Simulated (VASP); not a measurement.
# 2H-WTe2 monolayer and its bilayer

What are the lattice, gap and band positions of 2H-WTe2 monolayer, and what does a second sheet change?

Program: VASP 6.6.1. Level of theory: optB86b-vdW, no spin polarisation; plane waves and PAW (W, Te), in the first sound run; inputs show where later runs differ. Results are calculated unless marked as measured.

## Step 1: The structure

The cell holds 3 atoms: 1 W and 2 Te. Its edges and angles: a = 3.550 Å, b = 3.550 Å, c = 22.000 Å, α = 90.0°, β = 90.0°, γ = 120.0°. Vacuum lies along c.

Structure file:

```
W Te
1.0
     3.55000    0.00000    0.00000
    -1.77500    3.07439    0.00000
     0.00000    0.00000   22.00000
W Te
1 2
Direct
  0.33333 0.66667 0.50000
  0.66667 0.33333 0.41795
  0.66667 0.33333 0.58205
```

## Step 2: Relaxing the monolayer

The sheet's cell relaxes in its plane with the atoms, while the vacuum is kept.

Input file INCAR:

```
SYSTEM = Te2W
PREC = Normal
ENCUT = 350
EDIFF = 1E-06
NELM = 120
ISMEAR = 0
SIGMA = 0.03
LREAL = .FALSE.
ALGO = Normal
GGA = MK
AGGAC = 0
LUSE_VDW = .TRUE.
PARAM1 = 0.1234
PARAM2 = 1
LASPH = .TRUE.
NBANDS = 15
LORBIT = 11
LWAVE = .FALSE.
LCHARG = .FALSE.
KPAR = 4
IBRION = 2
NSW = 50
ISIF = 3
EDIFFG = -0.015
POTIM = 0.4
IDIPOL = 3
LDIPOL = .TRUE.
DIPOL = 0.5 0.5 0.5
LATTICE_CONSTRAINTS = .TRUE. .TRUE. .FALSE.
```

Input file POSCAR:

```
Te2W
1.0
    3.5500000000      0.0000000000      0.0000000000
   -1.7750000000      3.0743901834      0.0000000000
    0.0000000000      0.0000000000     22.0000000000
W Te
1 2
Direct
    0.3333333333      0.6666666667      0.5000000000
    0.6666666667      0.3333333333      0.4179545455
    0.6666666667      0.3333333333      0.5820454545
```

Input file KPOINTS:

```
Automatic mesh
0
Gamma
12 12 1
0 0 0
```

The projector-augmented-wave data sets are W and Te (PBE family, release 64).

The run is started by

```
$ mpirun -np 4 vasp_std
```

The program printed:

```text
[banner, memory and clock lines left out]
running    4 mpi-ranks, on    1 nodes
 distrk:  each k-point on    1 cores,    4 groups
 distr:  one band on    1 cores,    1 groups

 POSCAR found type information on POSCAR W Te
 POSCAR found :  2 types and       3 ions
|                                                                             |
|               ----> ADVICE to this user running VASP <----                  |
|                                                                             |
|     You have switched on vdW-DFT.                                           |
|     This routine was written and supplied by Jiri Klimes. We recommend      |
|     that you carefully read and cite the following publications:            |
|       J. Klimes, D.R. Bowler, A. Michelides                                 |
|          J. Phys.: Cond Matt. 22 022201 (2010)                              |
|       J. Klimes, D.R. Bowler, A. Michelides                                 |
|          Phys. Rev. B. 83, 195131 (2011)                                    |
|     and references therein.                                                 |
|                                                                             |

|                                                                             |
|               ----> ADVICE to this user running VASP <----                  |
|                                                                             |
|     You enforced a specific xc type in the INCAR file but a different       |
|     [... a line on the potential file left out ...]
|     I HOPE YOU KNOW WHAT YOU ARE DOING!                                     |
|                                                                             |

 LDA part: xc-table for (Slater+PW92), standard interpolation
 POSCAR, INCAR and KPOINTS ok, starting setup
 FFT: planning ... GRIDC
 FFT: planning ... GRID_SOFT
 FFT: planning ... GRID
 WAVECAR not read
 entering main loop
       N       E                     dE             d eps       ncg     rms          rms(c)
DAV:   1     0.967595612763E+02    0.96760E+02   -0.47148E+03   570   0.636E+02
DAV:   2    -0.379688884044E+01   -0.10056E+03   -0.92605E+02   876   0.130E+02
DAV:   3    -0.139293483615E+02   -0.10132E+02   -0.99981E+01   815   0.496E+01
DAV:   4    -0.142195732065E+02   -0.29022E+00   -0.28937E+00   792   0.106E+01
DAV:   5    -0.142259213925E+02   -0.63482E-02   -0.63476E-02   879   0.144E+00    0.193E+01
DAV:   6    -0.137087718403E+02    0.51715E+00   -0.18297E+00   825   0.813E+00    0.893E+00
DAV:   7    -0.136465021209E+02    0.62270E-01   -0.13618E+00   717   0.765E+00    0.450E+00
DAV:   8    -0.135084262758E+02    0.13808E+00   -0.23586E-01   717   0.364E+00    0.951E-01
DAV:   9    -0.135059896779E+02    0.24366E-02   -0.63023E-02   738   0.147E+00    0.306E-01
DAV:  10    -0.135045179958E+02    0.14717E-02   -0.36318E-03   766   0.425E-01    0.301E-01
DAV:  11    -0.135037011194E+02    0.81688E-03   -0.64825E-04   745   0.146E-01    0.186E-01
DAV:  12    -0.135031525736E+02    0.54855E-03   -0.48196E-04   786   0.136E-01    0.843E-02
DAV:  13    -0.135025518175E+02    0.60076E-03   -0.19461E-04   696   0.692E-02    0.368E-02
DAV:  14    -0.135023247405E+02    0.22708E-03   -0.45311E-05   738   0.330E-02    0.320E-02
DAV:  15    -0.135021450972E+02    0.17964E-03   -0.22453E-05   696   0.250E-02    0.241E-02
DAV:  16    -0.135021196991E+02    0.25398E-04   -0.32537E-05   577   0.303E-02    0.566E-03
DAV:  17    -0.135021438092E+02   -0.24110E-04   -0.94482E-06   632   0.135E-02    0.746E-03
DAV:  18    -0.135021772916E+02   -0.33482E-04   -0.15015E-05   682   0.137E-02    0.368E-03
DAV:  19    -0.135021810372E+02   -0.37455E-05   -0.53250E-07   647   0.343E-03    0.250E-03
DAV:  20    -0.135021823654E+02   -0.13283E-05   -0.94914E-08   467   0.141E-03    0.161E-03
DAV:  21    -0.135021829528E+02   -0.58742E-06   -0.67715E-08   551   0.130E-03
   1 F= -.13502183E+02 E0= -.13502183E+02  d E =-.135022E+02
 curvature:   0.00 expect dE= 0.000E+00 dE for cont linesearch  0.000E+00
 trial: gam= 0.00000 g(F)=  0.431E-03 g(S)=  0.496E-02 ort = 0.000E+00 (trialstep = 0.100E+01)
 search vector abs. value=  0.539E-02
 bond charge predicted
       N       E                     dE             d eps       ncg     rms          rms(c)
DAV:   1    -0.135103387013E+02   -0.81563E-02   -0.20270E-01   577   0.250E+00    0.575E-01
DAV:   2    -0.135064370076E+02    0.39017E-02   -0.60435E-03   668   0.469E-01    0.286E-01
DAV:   3    -0.135049720702E+02    0.14649E-02   -0.24735E-03   682   0.242E-01    0.659E-02
DAV:   4    -0.135048516454E+02    0.12042E-03   -0.26581E-04   640   0.908E-02    0.861E-02
DAV:   5    -0.135048451573E+02    0.64882E-05   -0.22950E-05   762   0.321E-02    0.383E-02
DAV:   6    -0.135048294204E+02    0.15737E-04   -0.43141E-05   696   0.410E-02    0.832E-03
DAV:   7    -0.135048298513E+02   -0.43096E-06   -0.23052E-06   660   0.110E-02
   2 F= -.13504830E+02 E0= -.13504830E+02  d E =-.264690E-02
[...]
3 F= -.13504833E+02 E0= -.13504833E+02  d E =-.264988E-02
[...]
4 F= -.13506175E+02 E0= -.13506175E+02  d E =-.134238E-02
 trial-energy change:   -0.001342  1 .order   -0.001349   -0.001849   -0.000848
 step:   1.9044(harm=  1.8393)  dis= 0.01295  next Energy=   -13.506558 (dE=-0.173E-02)
 bond charge predicted
       N       E                     dE             d eps       ncg     rms          rms(c)
DAV:   1    -0.135066591101E+02   -0.48386E-03   -0.38110E-02   577   0.105E+00    0.825E-02
DAV:   2    -0.135066003242E+02    0.58786E-04   -0.17811E-03   682   0.279E-01    0.844E-02
DAV:   3    -0.135065636249E+02    0.36699E-04   -0.69933E-05   710   0.565E-02    0.595E-02
DAV:   4    -0.135065364882E+02    0.27137E-04   -0.38446E-05   647   0.328E-02    0.439E-02
DAV:   5    -0.135065265364E+02    0.99518E-05   -0.32374E-05   654   0.290E-02    0.286E-02
DAV:   6    -0.135065253239E+02    0.12125E-05   -0.42322E-06   709   0.129E-02    0.101E-02
DAV:   7    -0.135065253833E+02   -0.59420E-07   -0.77460E-07   425   0.661E-03
   5 F= -.13506525E+02 E0= -.13506525E+02  d E =-.169255E-02
 curvature:  -1.25 expect dE=-0.328E-05 dE for cont linesearch -0.193E-05
 trial: gam= 0.00000 g(F)=  0.897E-06 g(S)=  0.172E-05 ort =-0.626E-04 (trialstep = 0.118E+01)
 search vector abs. value=  0.261E-05
 reached required accuracy - stopping structural energy minimisation
```

Run time: 2.8 min. Hardware: 4 MPI ranks of Intel Xeon Platinum 8259CL at 2.50GHz (Skylake/Cascade Lake), shared host; peak memory 1.5 GiB; 10 min of CPU time.

Lines that name or quote the potential files are left out of all logs, and their timing lines are given in words.

From OUTCAR (step 2):

```text
ion  position               nearest neighbor table
   1  0.333  0.667  0.500-   2 2.73   3 2.73   2 2.73   3 2.73   2 2.73   3 2.73
   2  0.667  0.333  0.418-   1 2.73   1 2.73   1 2.73   3 3.61
   3  0.667  0.333  0.582-   1 2.73   1 2.73   1 2.73   2 3.61

  LATTYP: Found a hexagonal cell.
 ALAT       =     3.5500000000
 C/A-ratio  =     6.1971830986

 Subroutine GETGRP returns: Found 12 space group operations
 (whereof 12 operations were pure point group operations)

The static configuration has the point symmetry D_3h.

 Found     19 irreducible k-points:

   k-points           NKPTS =     19   k-points in BZ     NKDIM =     19   number of bands    NBANDS=     15

   dimension x,y,z NGX =    16 NGY =   16 NGZ =  108
   dimension x,y,z NGXF=    32 NGYF=   32 NGZF=  216

   ENCUT  =  350.0 eV  25.72 Ry    5.07 a.u.   5.42  5.42 33.56*2*pi/ulx,y,z

   NELECT =      18.0000    total number of electrons

 k-points in reciprocal lattice and weights: Automatic mesh
   0.00000000  0.00000000  0.00000000       0.007
   0.08333333  0.00000000  0.00000000       0.042
   0.16666667  0.00000000  0.00000000       0.042
   0.25000000  0.00000000  0.00000000       0.042
   0.33333333  0.00000000  0.00000000       0.042
   0.41666667 -0.00000000  0.00000000       0.042
   0.50000000  0.00000000  0.00000000       0.021
   0.08333333  0.08333333  0.00000000       0.042
   0.16666667  0.08333333  0.00000000       0.083
[...]
0.33333333  0.25000000  0.00000000       0.083
   0.33333333  0.33333333  0.00000000       0.014

 dipolmoment           0.000000      0.000000      0.000000 electrons x Angstroem

 average (electrostatic) potential at core
       1 -46.6105       2 -95.2478       3 -95.2478

 E-fermi :  -0.9435

 k-point     1 :       0.0000    0.0000    0.0000
  band No.  band energies     occupation
    ...
      5      -2.8473      2.00000
      6      -2.8473      2.00000
      7      -1.9311      2.00000
      8      -1.9311      2.00000
      9      -1.6660      2.00000
     10       2.0763      0.00000
     11       2.0763      0.00000
     12       2.3320      0.00000
     13       2.3320      0.00000
     14       2.4506      0.00000
    ...

 k-point     2 :       0.0833    0.0000    0.0000
  band No.  band energies     occupation
    ...
      5      -3.1115      2.00000
      6      -2.7620      2.00000
      7      -2.0779      2.00000
      8      -1.9326      2.00000
      9      -1.6687      2.00000
     10       1.6992      0.00000
     11       1.7083      0.00000
     12       2.1278      0.00000
     13       2.1891      0.00000
     14       2.6921      0.00000
    ...

 k-point     3 :       0.1667    0.0000    0.0000
  band No.  band energies     occupation
    ...
      5      -3.6210      2.00000
      6      -2.5226      2.00000
      7      -2.4317      2.00000
      8      -2.1112      2.00000
      9      -1.7441      2.00000
     10       0.8897      0.00000
     11       1.2697      0.00000
     12       1.6669      0.00000
     13       2.4344      0.00000
     14       2.9992      0.00000
    ...

Total vdW correction in eV:      3.5518446

  Total        0.0081657      0.0081657     -0.0600089      0.0000000      0.0000000      0.0000000
  in kB        0.0553021      0.0553021     -0.4064090      0.0000000      0.0000000      0.0000000
  external PRESSURE =      -0.0986016 kB  Pullay stress =       0.0000000 kB

  energy-cutoff  :      350.00
  volume of cell :      236.57
      direct lattice vectors                 reciprocal lattice vectors
     3.523748079 -0.000000000  0.000000000     0.283788732  0.163845501  0.000000000
    -1.761874039  3.051655353  0.000000000     0.000000000  0.327691002  0.000000000
     0.000000000  0.000000000 22.000000000     0.000000000  0.000000000  0.045454545

 POSITION                                       TOTAL-FORCE (eV/Angst)
 -----------------------------------------------------------------------------------
     -0.00000      2.03444     11.00000         0.000000     -0.000000      0.000000
      1.76187      1.01722      9.17924        -0.000000      0.000000      0.003410
      1.76187      1.01722     12.82076        -0.000000      0.000000     -0.003410
 -----------------------------------------------------------------------------------
    total drift:                               -0.000005      0.000003      0.000000

  FREE ENERGIE OF THE ION-ELECTRON SYSTEM (eV)
  ---------------------------------------------------
  free  energy   TOTEN  =       -13.5065253833 eV

  energy  without entropy=      -13.5065253833  energy(sigma->0) =      -13.50652538

Total vdW correction in eV:      3.5517473

 reached required accuracy - stopping structural energy minimisation

 vacuum level on the upper side and lower side of the slab         3.691         3.691

 total charge
# of ion       s       p       d       tot
------------------------------------------
    1        0.505   0.512   4.178   5.195
    2        1.382   1.999   0.065   3.446
    3        1.382   1.999   0.065   3.446
--------------------------------------------------
tot          3.269   4.511   4.308  12.088

[... 3 further parts left out ...]
```

CONTCAR:

```
Te2W
   1.00000000000000
     3.5237480786964239   -0.0000000000000000    0.0000000000000000
    -1.7618740393482120    3.0516553526537251    0.0000000000000000
     0.0000000000000000    0.0000000000000000   22.0000000000000000
  W               Te
     1     2
Direct
     0.3333333332999970    0.6666666667000030    0.5000000000000000
     0.6666666667000030    0.3333333332999970    0.4172379916937664
     0.6666666667000030    0.3333333332999970    0.5827620083062335
```

This run has no spin polarisation, although W can carry a moment. The gap is read on the k-mesh alone, so it is an upper bound where the band edges lie off the mesh. The PAW data sets were made with PBE, which is usual practice but a small mismatch for other functionals. The data set W keeps the semicore shell frozen, which is cheaper and a little less accurate. The run keeps the 12 symmetry operations of its start, so it cannot find a distortion of lower symmetry.

The steps of the relaxation:

| step | energy less that of the first step (eV) | largest force (eV/Å) | pressure (GPa) | volume (Å³) |
| --- | --- | --- | --- | --- |
| 1 | 0.0000 | 0.0748 | -0.15 | 240.11 |
| 2 | -0.0026 | 0.1507 | 0.15 | 237.41 |
| 3 | -0.0026 | 0.1488 | 0.15 | 237.47 |
| 4 | -0.0040 | 0.0688 | 0.06 | 237.00 |
| 5 | -0.0043 | 0.0034 | -0.01 | 236.57 |

| cell as run | before | after | change |
| --- | --- | --- | --- |
| a (Å) | 3.550 | 3.524 | -0.7 % |
| b (Å) | 3.550 | 3.524 | -0.7 % |

The atoms that moved most (Å, along periodic axes as changes of fractional coordinates times the final cell, across vacuum about the mean position):

| atom | dx | dy | dz | length |
| --- | --- | --- | --- | --- |
| Te3 | 0.000 | 0.000 | 0.016 | 0.016 |
| Te2 | 0.000 | 0.000 | -0.016 | 0.016 |

The relaxed structure:

```xyz
3
Lattice="3.5237 0.0000 0.0000 -1.7619 3.0517 0.0000 0.0000 0.0000 22.0000" Properties=species:S:1:pos:R:3
W     0.0000    2.0344   11.0000
Te    1.7619    1.0172    9.1792
Te    1.7619    1.0172   12.8208
```

This step gave:

```
electronic steps               : 45
electrons                      : 18
free energy (TOTEN)            : -13.51 eV
Fermi energy                   : -0.9435 eV
metallic                       : no
dipole moment                  : 0, 0, 0 e·Å
gap on the k-mesh              : 1.142 eV
least direct gap on the k-mesh : 1.142 eV
```

The run ended after 5 ionic steps, 0.004 eV below its first step, once forces and stress met EDIFFG = -0.015.

(Part 1 of 6 ends here.)

[Lines on the potential files, build, host, timing and source positions are cut from VASP's logs without a mark.]

[Logs are printed without paths, hosts, clocks, repeated set-up lines and the standing remarks that a program may print on its own settings, such as how far it seeks lower states.]

[Hosts, paths, dates, database ids (printed as entryN), source tags and the programs' standing remarks are cut or masked in the printed files.]

[Runs that stopped without an error message from VASP are left out.]

[In band tables of VASP the shares of atoms and orbitals are scaled to a sum of 1 inside the atoms' spheres.]
